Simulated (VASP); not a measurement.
VASP runs on Sb (a7) share one base input (PBE GGA, plane waves, VASP's PBE PAW potentials (set 64)) and change the settings named in each case.

**INCAR**
```
SYSTEM = Sb
PREC = Accurate
ENCUT = 400
EDIFF = 1E-6
NELM = 100
ALGO = Normal
LREAL = .FALSE.
LASPH = .TRUE.
ISMEAR = 1
SIGMA = 0.1
GGA = PE
LMAXMIX = 4
LWAVE = .FALSE.
LCHARG = .FALSE.
ISIF = 2
```

### POSCAR
```
Sb
1
    3.8983660000    -2.1337270000     0.0000000000
    3.8983660000     2.1337270000     0.0000000000
    2.7423330000     0.0000000000     3.5854510000
Sb
2
Direct
  0.2335000000   0.2335000000   0.2335000000
  0.7760240000   0.7760240000   0.7665000000
```

KPOINTS:
```
Automatic mesh
0
gamma
9 9 9
0 0 0
```

POTCAR, in this order: Sb (PBE.64 set). Program: vasp_std.

```
change                                         E(σ→0) (eV/atom)  pressure (GPa)  largest force (eV/Å)
---------------------------------------------  ----------------  --------------  --------------------
base run                                                -4.1010            4.60                 0.736
IVDW = 13                                               -4.6178            1.89                 0.730
GGA = PS                                                -4.5394            1.97                 0.678
GGA = 91                                                -4.1181            4.81                 0.746
GGA removed, LMIXTAU = .TRUE., METAGGA = TPSS          -12.0971               ?                     ?
IVDW = 11                                               -4.3692            3.49                 0.714
```

Question: Complete the blanks.

Answer: 
- GGA removed, LMIXTAU = .TRUE., METAGGA = TPSS, pressure (GPa): 3.70
- GGA removed, LMIXTAU = .TRUE., METAGGA = TPSS, largest force (eV/Å): 0.661

Energies of different potentials or functionals have different zeros. Unless said otherwise, spin-orbit coupling is left out, though it shifts the bands of the heavy elements here.

Left out are runs that ran out of time, are held back, or changed the cell or the kind of run, fixed moments of cells without a moment, rows past the twelfth, gaps on odd meshes, pressures of charged cells and columns that move by less than the noise.

The crystal is Sb in a distorted A7 structure: the lattice is slightly strained and the second atom is moved off its symmetric site, which lowers the symmetry to C2/m. Nothing was relaxed, so the forces reflect both this displacement and A7's free internal coordinate, which isn't at its minimum for this cell.
